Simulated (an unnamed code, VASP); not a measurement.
# Ge12H5N: VASP beside the unnamed code

One calculation is typed for both programs; each brings its own data sets. How far apart do they land? The cell is taken from a series of runs on this material, whose earlier steps may have relaxed, scaled, displaced or heated it; both programs get it as it stands.

Program: the unnamed code. Level of theory: plane waves, with VASP 6.6.1 beside it; PBE. Results are calculated unless marked as measured.

## 1. The starting structure

The cell holds 36 atoms: 10 H, 2 N and 24 Ge. Cell: a = 8.004 Å, b = 8.004 Å, c = 25.263 Å, α = 90.0°, β = 90.0°, γ = 60.0°. It derives from Ge. As first built, before any earlier steps moved the atoms or strained the cell (in the runner's words): kind terminated face; group NH2; share_of_top_atoms 0.5; rest H; oxygen_in_back_bonds 0; lower_face H. Vacuum lies along c.

Structure file:

```cif
data_structure
_symmetry_space_group_name_H-M 'P 1'
_symmetry_Int_Tables_number 1
_cell_length_a 8.0044
_cell_length_b 8.0044
_cell_length_c 25.2626
_cell_angle_alpha 90.000
_cell_angle_beta 90.000
_cell_angle_gamma 60.000
_cell_volume 1401.75
loop_
_atom_site_label
_atom_site_type_symbol
_atom_site_fract_x
_atom_site_fract_y
_atom_site_fract_z
_atom_site_occupancy
H1 H 0.08495 0.03409 0.72367 1
H2 H 0.88096 0.03409 0.72367 1
H3 H 0.58495 0.03409 0.72367 1
H4 H 0.38096 0.03409 0.72367 1
H5 H 0.00220 0.49560 0.69401 1
H6 H 0.50220 0.49560 0.69401 1
H7 H 0.00000 0.00000 0.27709 1
H8 H 0.50000 0.00000 0.27709 1
H9 H 0.00000 0.50000 0.27709 1
H10 H 0.50000 0.50000 0.27709 1
N11 N 0.01544 0.96912 0.70707 1
N12 N 0.51544 0.96912 0.70707 1
Ge13 Ge 0.00266 0.99469 0.63244 1
Ge14 Ge 0.50266 0.99469 0.63244 1
Ge15 Ge 0.00203 0.49594 0.63245 1
Ge16 Ge 0.50203 0.49594 0.63245 1
Ge17 Ge 0.83493 0.33014 0.60011 1
Ge18 Ge 0.33493 0.33014 0.60011 1
Ge19 Ge 0.83568 0.82864 0.60027 1
Ge20 Ge 0.33568 0.82864 0.60027 1
Ge21 Ge 0.83338 0.33323 0.50224 1
Ge22 Ge 0.33338 0.33323 0.50224 1
Ge23 Ge 0.83323 0.83353 0.50223 1
Ge24 Ge 0.33323 0.83353 0.50223 1
Ge25 Ge 0.16652 0.16695 0.46863 1
Ge26 Ge 0.66652 0.16695 0.46863 1
Ge27 Ge 0.16668 0.66663 0.46861 1
Ge28 Ge 0.66668 0.66663 0.46861 1
Ge29 Ge 0.16667 0.16667 0.37078 1
Ge30 Ge 0.66667 0.16667 0.37078 1
Ge31 Ge 0.16667 0.66667 0.37078 1
Ge32 Ge 0.66667 0.66667 0.37078 1
Ge33 Ge 0.00000 0.00000 0.33845 1
Ge34 Ge 0.50000 0.00000 0.33845 1
Ge35 Ge 0.00000 0.50000 0.33845 1
Ge36 Ge 0.50000 0.50000 0.33845 1
```

## 2. The unnamed code: single point, PBE

The unnamed code runs on its default PAW (the set named soft_2) files.

A single point takes one fixed geometry, so differences don't come from the geometry; what else differs is listed under the comparison.

The input, input.yaml:

```yaml
crystal:
  lattice:
    - [8.004448763, 0.0, 0.0]
    - [4.0022243815, 6.9320559721, 0.0]
    - [0.0, 0.0, 25.2625556781]
  atoms:
    - { symbol: H, position: [0.0849469276, 0.0340906249, 0.7236707985] }
    - { symbol: H, position: [0.8809624475, 0.0340906249, 0.7236707985] }
    - { symbol: H, position: [0.5849469276, 0.0340906249, 0.7236707985] }
    - { symbol: H, position: [0.3809624475, 0.0340906249, 0.7236707985] }
    - { symbol: "N", position: [0.0154413788, -0.0308827576, 0.7070701788] }
    - { symbol: N_h, position: [0.5154413788, -0.0308827576, 0.7070701788] }
    - { symbol: H, position: [0.0022020288, 0.4955959424, 0.6940122291] }
    - { symbol: H, position: [0.5022020288, 0.4955959424, 0.6940122291] }
    - { symbol: Ge_h, position: [0.0026553492, -0.0053106984, 0.6324365684] }
    - { symbol: Ge, position: [0.5026553492, -0.0053106984, 0.6324365684] }
    - { symbol: Ge, position: [0.002028051, 0.4959438981, 0.6324478274] }
    - { symbol: Ge_h, position: [0.502028051, 0.4959438981, 0.6324478274] }
    - { symbol: Ge_h, position: [0.8349308871, 0.3301382258, 0.600114409] }
    - { symbol: Ge, position: [0.3349308871, 0.3301382258, 0.600114409] }
    - { symbol: Ge, position: [0.8356799127, 0.8286401746, 0.600267357] }
    - { symbol: Ge, position: [0.3356799127, 0.8286401746, 0.600267357] }
    - { symbol: Ge, position: [0.8333845684, 0.3332308633, 0.5022372013] }
    - { symbol: Ge, position: [0.3333845684, 0.3332308633, 0.5022372013] }
    - { symbol: Ge, position: [0.8332341373, 0.8335317254, 0.5022304729] }
    - { symbol: Ge, position: [0.3332341373, 0.8335317254, 0.5022304729] }
    - { symbol: Ge_h, position: [0.1665225161, 0.1669549679, 0.4686252045] }
    - { symbol: Ge, position: [0.6665225161, 0.1669549679, 0.4686252045] }
    - { symbol: Ge, position: [0.1666842323, 0.6666315354, 0.4686133817] }
    - { symbol: Ge, position: [0.6666842323, 0.6666315354, 0.4686133817] }
    - { symbol: Ge, position: [0.1666666665, 0.166666667, 0.370783968] }
    - { symbol: Ge, position: [0.6666666665, 0.166666667, 0.370783968] }
    - { symbol: Ge, position: [0.1666666665, 0.666666667, 0.370783968] }
    - { symbol: Ge, position: [0.6666666665, 0.666666667, 0.370783968] }
    - { symbol: Ge, position: [0.0, 0.0, 0.338445568] }
    - { symbol: Ge, position: [0.5, 0.0, 0.338445568] }
    - { symbol: Ge, position: [0.0, 0.5, 0.338445568] }
    - { symbol: Ge, position: [0.5, 0.5, 0.338445568] }
    - { symbol: H, position: [0.0, 0.0, 0.277089939] }
    - { symbol: H, position: [0.5, 0.0, 0.277089939] }
    - { symbol: H, position: [0.0, 0.5, 0.277089939] }
    - { symbol: H, position: [0.5, 0.5, 0.277089939] }
kpoints:
  mp_grid: { grid: [3, 3, 1] }
scf:
  occupations: { method: fermi_dirac, width: 0.02 }
  n_extra_bands: 25
hamiltonian:
  xc: pbe
  pseudopotentials: { kind: paw }
output:
  forces: true
  write_potential: true
  volumetric_format: []
  core_levels:
    shells: { N_h: "1s", Ge_h: "3d" }
    counted_from: conduction_bottom
    add_spin: false
efield:
  axis: 3
  dipole_correction: true
```

Launch:

```sh
dft run input.yaml --threads 8 --pin off --max-ram 22528MiB --backend cpu --events-out ev --progress --plain --runs-dir out
```

Numbers of over 12 decimals in the logs are rounded to 6 here.

Log:

```text
scf.n_extra_bands = 25 over 178 filled bands (N_el = 356.0): the run solves 203 bands
Engine: dft, aarch64-unknown-linux-gnu
Pseudopotentials: kind: paw
Pseudopotential: H, paw, valence charge 1, recommended cutoff 420 eV (normal), H.paw
Pseudopotential: N, paw, valence charge 5, recommended cutoff 420 eV (normal), N.paw
Pseudopotential: Ge, paw, valence charge 14, recommended cutoff 420 eV (normal), Ge.paw
Functional definition: PBE
  parameter kappa = 0.804
  parameter beta = 0.066725
  exchange = pbe_x(kappa = kappa, mu = beta*pi^2/3)
  correlation = pbe_c(beta = beta)
Crystal: 36 atoms, lattice volume = 1401.751 Å³
Basis set: ecut = 420 eV, 27487 PW (Γ), exchange–correlation on 108×108×360 points (8 copies of the dense FFT grid, shifted against one another)
Bands: 203, of which v1, the nominal top of the filled ones, is band 178 counted from 1 (177 counted from 0)
Symmetry: 1 space group operations
Space group: P1 (ITA 1), of the structure as read, at distance tolerance 1.1e-4 Å
k-points: 5 of 9 (time reversal used)
Non-local potential: H, projectors of the file, l = 0: 2, l = 1: 1
Non-local potential: N, projectors of the file, l = 0: 2, l = 1: 2, l = 2: 1
Non-local potential: Ge, projectors of the file, l = 0: 2, l = 1: 2, l = 2: 3, l = 3: 1
PAW form: soft (Blöchl's): semilocal exchange-correlation on the pseudo side does not see the compensation charge
PAW one-centre angular grid: H, 110 points (default); XC on 64 Gauss nodes
PAW one-centre angular grid: N, 110 points (default); XC on 64 Gauss nodes
PAW one-centre angular grid: Ge, 590 points (default); XC on 64 Gauss nodes
Initial density: superposition of atomic densities (neutral atoms: chi_scale 0, normalization atom), corrected by the library's trained network
Initial wavefunctions: pseudopotential atomic-orbital guess
Functional: x = pbe(κ = 0.804, μ = 0.219515), c = pbe(β = 0.066725)
SCF iter   1: F=—  HF=-104005.257786 eV  |F-HF|=—  |Δ(HF+E_count)|=         —  Δρ=1.39e-3  dr2=7.21e-2  ethr=1.77e-3  p=0.094 e·Å  D=1.21e-2 V/Å  ΔV_dip=-0.30 eV  dr2_dipole=3.10e-4  V_vac-E_F(+/−)=3.86/4.16 eV  ⟨swp⟩=6.6  Hψ=3901  notcnv=0  defer=4
efield: sawtooth ramp at fractional position 0.9504 (placed from the atoms, in the widest stretch of the axis that holds none; the zero of the levels goes with the place), width 0.1000; the density the first Hamiltonian is built on has a dipole p = 0.094 e·Å; the dipole correction subtracts the counter field D = 1.21e-2 V/Å, which shifts the + side's vacuum level by -0.30 eV against the − side's; the planar-averaged density in the ramp window peaks in size at 4.3e-5 e/Å³
preconditioner: auto → Resta (q_TF=auto, 2.171 Å⁻¹)  ε∞=1.8  [insulator: Δε(μ)=0.554 eV  Ē_g=21.128 eV  σ=0.020 eV  W_gap=1.00  n_scr=238 (ndim 8)  ℏωp=18.7 eV  f_vac=0.539  D(μ)=0.00/eV (n_scr^D=0)  ε∞_Penn≈1.8  vacuum switching on, ρ_ref=3.2e-2 e/Å³]
SCF iter   2: F=—  HF=-104005.246369 eV  |F-HF|=—  |Δ(HF+E_count)|=   1.14e-2  Δρ=7.33e-4  dr2=3.93e-2  ethr=2.02e-5  p=0.106 e·Å  D=1.37e-2 V/Å  ΔV_dip=-0.35 eV  dr2_dipole=8.51e-4  V_vac-E_F(+/−)=3.86/4.20 eV  ⟨swp⟩=4.0  Hψ=2430  notcnv=0  defer=93
SCF iter   3: F=—  HF=-104005.242725 eV  |F-HF|=—  |Δ(HF+E_count)|=   3.64e-3  Δρ=4.60e-4  dr2=8.22e-3  ethr=1.10e-5  p=0.081 e·Å  D=1.04e-2 V/Å  ΔV_dip=-0.26 eV  dr2_dipole=8.96e-4  V_vac-E_F(+/−)=3.78/4.04 eV  ⟨swp⟩=3.6  Hψ=1161  notcnv=0  defer=93
SCF iter   4: F=—  HF=-104005.244852 eV  |F-HF|=—  |Δ(HF+E_count)|=   2.13e-3  Δρ=2.72e-4  dr2=9.15e-3  ethr=2.31e-6  p=0.110 e·Å  D=1.42e-2 V/Å  ΔV_dip=-0.36 eV  dr2_dipole=4.69e-3  V_vac-E_F(+/−)=3.71/4.07 eV  ⟨swp⟩=2.0  Hψ=1131  notcnv=0  defer=93
SCF iter   5: F=—  HF=-104005.243985 eV  |F-HF|=—  |Δ(HF+E_count)|=   8.67e-4  Δρ=1.20e-4  dr2=2.36e-4  ethr=2.31e-6  p=0.082 e·Å  D=1.06e-2 V/Å  ΔV_dip=-0.27 eV  dr2_dipole=1.89e-5  V_vac-E_F(+/−)=3.75/4.02 eV  ⟨swp⟩=2.0  Hψ=1107  notcnv=0  defer=93
SCF iter   6: F=—  HF=-104005.244114 eV  |F-HF|=—  |Δ(HF+E_count)|=   1.29e-4  Δρ=5.60e-5  dr2=4.69e-5  ethr=6.64e-8  p=0.083 e·Å  D=1.07e-2 V/Å  ΔV_dip=-0.27 eV  dr2_dipole=5.28e-8  V_vac-E_F(+/−)=3.74/4.01 eV  ⟨swp⟩=3.0  Hψ=2077  notcnv=0  defer=93
SCF iter   7: F=—  HF=-104005.243769 eV  |F-HF|=—  |Δ(HF+E_count)|=   3.46e-4  Δρ=1.86e-5  dr2=5.16e-6  ethr=1.32e-8  p=0.082 e·Å  D=1.06e-2 V/Å  ΔV_dip=-0.27 eV  dr2_dipole=3.53e-8  V_vac-E_F(+/−)=3.74/4.01 eV  ⟨swp⟩=3.0  Hψ=1852  notcnv=0  defer=93
SCF iter   8: F=—  HF=-104005.243774 eV  |F-HF|=—  |Δ(HF+E_count)|=   5.24e-6  Δρ=8.77e-6  dr2=1.14e-6  ethr=1.45e-9  p=0.082 e·Å  D=1.06e-2 V/Å  ΔV_dip=-0.27 eV  dr2_dipole=2.49e-8  V_vac-E_F(+/−)=3.74/4.01 eV  ⟨swp⟩=2.0  Hψ=1212  notcnv=0  defer=93
[...]
k-point 1: bands = [... 174 lower, -0.3978, -0.2156, -0.0941, 0.4889, 2.1310, 2.2635, 2.6114, 2.7220, ... 21 higher]
  k-point 2: bands = [... 174 lower, -0.4029, -0.1298, -0.0250, 0.5271, 2.1812, 2.2462, 2.6035, 2.7047, ... 21 higher]
  k-point 4: bands = [... 174 lower, -0.6447, -0.4534, -0.3577, -0.2992, 2.9197, 3.1235, 3.2874, 3.3345, ... 21 higher]
--- Core levels from the conduction bottom, as differences alone (as output.core_levels.counted_from types it; a hole's nearest image at 8.0 Å) ---
  the holes have no spin, as output.core_levels.add_spin types it
  atom         alike  shell      binding/eV   shift/eV difference/eV images/eV   SCF
  N_h 5            1     1s               –     +0.000       398.062         –    12
  Ge_h 8           1     3d               –     +0.000        30.348         –    16
  Ge_h 11          1     3d               –     -0.222        30.126         –    16
  Ge_h 12          1     3d               –     -0.336        30.012         –    15
  Ge_h 20          1     3d               –     -0.332        30.016         –    16
  the dataset of N_h with a 1s hole: scattering error 0.002 eV (0.002 eV in the local channel); free atom: scalar-relativistic, large and small components
  the dataset of Ge_h with a 3d hole: scattering error 0.012 eV; free atom: scalar-relativistic, large and small components
  the two lines of Ge_h's 3d: 3d3/2 +0.329 eV and 3d5/2 -0.219 eV off its levels, 2 : 3 in strength
```

The job ended after 4.9 min (8 threads of Arm Neoverse V1, shared host; peak memory 5.8 GiB).

The column dr2 measures how far the density is from self-consistency, as an energy; F and HF (Harris–Foulkes) agree once it is small.

## 3. VASP: single point, PBE

The same cell, functional, mesh and smearing now go to VASP, with its own data sets.

Lines of VASP's logs that name or quote its potential files are left out.

The input, INCAR:

```
SYSTEM = Ge12H5N
PREC = Accurate
ENCUT = 520
EDIFF = 1E-06
NELM = 120
ISMEAR = -1
SIGMA = 0.02
LREAL = Auto
ALGO = Normal
GGA = PE
NBANDS = 206
LORBIT = 11
LWAVE = .FALSE.
LCHARG = .FALSE.
ISIF = 2
LDIPOL = .TRUE.
IDIPOL = 3
DIPOL = 0.5 0.5 0.516
LVHAR = .TRUE.
LASPH = .TRUE.
GGA_COMPAT = .FALSE.
EFERMI = MIDGAP
NELMDL = -8
```

The input, POSCAR:

```
Ge12H5N
1.0
    8.0044487630      0.0000000000      0.0000000000
    4.0022243815      6.9320559721      0.0000000000
    0.0000000000      0.0000000000     25.2625556781
H N Ge
10 2 24
Direct
    0.0849469276      0.0340906249      0.7236707985
    0.8809624475      0.0340906249      0.7236707985
    0.5849469276      0.0340906249      0.7236707985
    0.3809624475      0.0340906249      0.7236707985
    0.0022020288      0.4955959424      0.6940122291
    0.5022020288      0.4955959424      0.6940122291
    0.0000000000      0.0000000000      0.2770899390
    0.5000000000      0.0000000000      0.2770899390
    0.0000000000      0.5000000000      0.2770899390
    0.5000000000      0.5000000000      0.2770899390
    0.0154413788      0.9691172424      0.7070701788
    0.5154413788      0.9691172424      0.7070701788
    0.0026553492      0.9946893016      0.6324365684
    0.5026553492      0.9946893016      0.6324365684
    0.0020280510      0.4959438981      0.6324478274
    0.5020280510      0.4959438981      0.6324478274
    0.8349308871      0.3301382258      0.6001144090
    0.3349308871      0.3301382258      0.6001144090
    0.8356799127      0.8286401746      0.6002673570
    0.3356799127      0.8286401746      0.6002673570
    0.8333845684      0.3332308633      0.5022372013
    0.3333845684      0.3332308633      0.5022372013
    0.8332341373      0.8335317254      0.5022304729
    0.3332341373      0.8335317254      0.5022304729
    0.1665225161      0.1669549679      0.4686252045
    0.6665225161      0.1669549679      0.4686252045
    0.1666842323      0.6666315354      0.4686133817
    0.6666842323      0.6666315354      0.4686133817
    0.1666666665      0.1666666670      0.3707839680
    0.6666666665      0.1666666670      0.3707839680
    0.1666666665      0.6666666670      0.3707839680
    0.6666666665      0.6666666670      0.3707839680
    0.0000000000      0.0000000000      0.3384455680
    0.5000000000      0.0000000000      0.3384455680
    0.0000000000      0.5000000000      0.3384455680
    0.5000000000      0.5000000000      0.3384455680
```

The input, KPOINTS:

```
Automatic mesh
0
Gamma
3 3 1
0 0 0
```

PAW data sets: H, N and Ge_d (PBE family, release 64).

Launch:

```sh
export OMP_NUM_THREADS=3
mpirun -np 1 vasp_std
```

Log:

```text
[banner, memory and clock lines left out]
running    1 mpi-ranks, on    1 nodes
[...]
Offloading initialized ...    1 GPUs detected
[...]
LDA part: xc-table for (Slater+PW92), standard interpolation
 POSCAR, INCAR and KPOINTS ok, starting setup
[...]
entering main loop
       N       E                     dE             d eps       ncg     rms          rms(c)
DAV:   1     0.501752304871E+04    0.50175E+04   -0.16632E+05  2038   0.326E+03
DAV:   2     0.978179690869E+03   -0.40393E+04   -0.39291E+04  1960   0.870E+02
DAV:   3    -0.358030668351E+02   -0.10140E+04   -0.97693E+03  2242   0.265E+02
DAV:   4    -0.159381374729E+03   -0.12358E+03   -0.12223E+03  1952   0.998E+01
[...]
DAV:  30    -0.157969284196E+03   -0.27523E-05   -0.25149E-07  1124   0.369E-03    0.265E-04
DAV:  31    -0.157969285961E+03   -0.17657E-05   -0.16389E-07  1096   0.328E-03    0.330E-04
DAV:  32    -0.157969286440E+03   -0.47838E-06   -0.96007E-08  1090   0.202E-03
   1 F= -.15796929E+03 E0= -.15796929E+03  d E =-.157418E-06
```

From OUTCAR (step 3):

```text
  Total       10.1363646      9.6713023     -0.3155779      0.0000000      0.0483813      0.0000000
  in kB       11.5856934     11.0541351     -0.3607002      0.0000000      0.0552990      0.0000000
  external PRESSURE =       7.4263761 kB  Pullay stress =       0.0000000 kB

 POSITION                                       TOTAL-FORCE (eV/Angst)
 -----------------------------------------------------------------------------------
      0.81639      0.23632     18.28177         0.008038     -0.011556      0.002827
      7.18806      0.23632     18.28177        -0.008038     -0.011556      0.002827
      4.81862      0.23632     18.28177         0.008038     -0.011556      0.002827
      3.18583      0.23632     18.28177        -0.008038     -0.011556      0.002827
      2.00111      3.43550     17.53252         0.000000     -0.001705     -0.028048
      6.00334      3.43550     17.53252         0.000000     -0.001705     -0.028048
      0.00000      0.00000      7.00000         0.000000      0.000730     -0.065478
      4.00222      0.00000      7.00000         0.000000      0.000730     -0.065478
      2.00111      3.46603      7.00000         0.000000     -0.001748     -0.062123
      6.00334      3.46603      7.00000         0.000000     -0.001748     -0.062123
      4.00222      6.71797     17.86240        -0.000000      0.033774     -0.031187
      8.00445      6.71797     17.86240        -0.000000      0.033774     -0.031187
      4.00222      6.89524     15.97696         0.000000     -0.008361      0.026371
      8.00445      6.89524     15.97696         0.000000     -0.008361      0.026371
[...]
-----------------------------------------------------------------------------------
    total drift:                                0.000021      0.007083      0.001238

  FREE ENERGIE OF THE ION-ELECTRON SYSTEM (eV)
  ---------------------------------------------------
  free  energy   TOTEN  =      -157.9692864396 eV

  energy  without entropy=     -157.9692862821  energy(sigma->0) =     -157.96928636

[... 3 further parts left out ...]
[key lines of the parts left out:]
E-fermi :  -0.1693
```

## 4. Comparison

Known differences besides the potentials themselves: the cutoff is 420 eV in the unnamed code and 520 eV in VASP (PREC = Accurate, projectors in real space). Total energies have different zeros and are not compared.

Compared:

| quantity | unnamed code | VASP | difference |
| --- | --- | --- | --- |
| gap on the k mesh (eV) | 0.544 | 0.549 | -0.005 |

Forces on 9 of the 36 atoms, those with the largest forces and the largest differences (eV/Å; atoms numbered as in POSCAR):

| atom | unnamed code x, y, z | VASP x, y, z |
| --- | --- | --- |
| H7 | 0.000, 0.001, -0.093 | 0.000, 0.001, -0.065 |
| H8 | 0.000, 0.001, -0.093 | 0.000, 0.001, -0.065 |
| H9 | 0.000, -0.002, -0.090 | 0.000, -0.002, -0.062 |
| N11 | 0.000, 0.000, -0.001 | 0.000, 0.034, -0.031 |
| N12 | 0.000, 0.000, -0.001 | 0.000, 0.034, -0.031 |
| Ge33 | 0.000, -0.002, 0.138 | 0.000, -0.002, 0.112 |
| Ge34 | 0.000, -0.002, 0.138 | 0.000, -0.002, 0.112 |
| Ge35 | 0.000, 0.004, 0.147 | 0.000, 0.004, 0.120 |
| Ge36 | 0.000, 0.004, 0.147 | 0.000, 0.004, 0.120 |

The forces differ by 12 meV/Å r.m.s., which is 41.1 % of the r.m.s. force of 0.029 eV/Å (both taken over all components). A gap on the mesh is an upper bound, since the band edges may lie between its points. Where the cell holds vacuum, a pressure given here is an average over it and none of the material.

## 5. Summary of results

```json
{"difference in gap on the k mesh (single point, PBE)": "-0.0048 eV", "r.m.s. force difference (single point, PBE)": "12 meV/Å"}
```

**Reading.** The r.m.s. force difference is 12 meV/Å (single point, PBE), at about the 12 meV/Å picked in this series as the mark of a large difference. How closely two codes agree says nothing of how well the functional describes the real material.

[Lines on the potential files, build, host, timing and source positions are cut from VASP's logs without a mark.]

[Logs are printed without paths, hosts, clocks, repeated set-up lines and the standing remarks that a program may print on its own settings, such as how far it seeks lower states.]

[Hosts, paths, dates, database ids (printed as entryN), source tags and the programs' standing remarks are cut or masked in the printed files.]

[VASP runs that did not converge can be left out without a line of their own.]
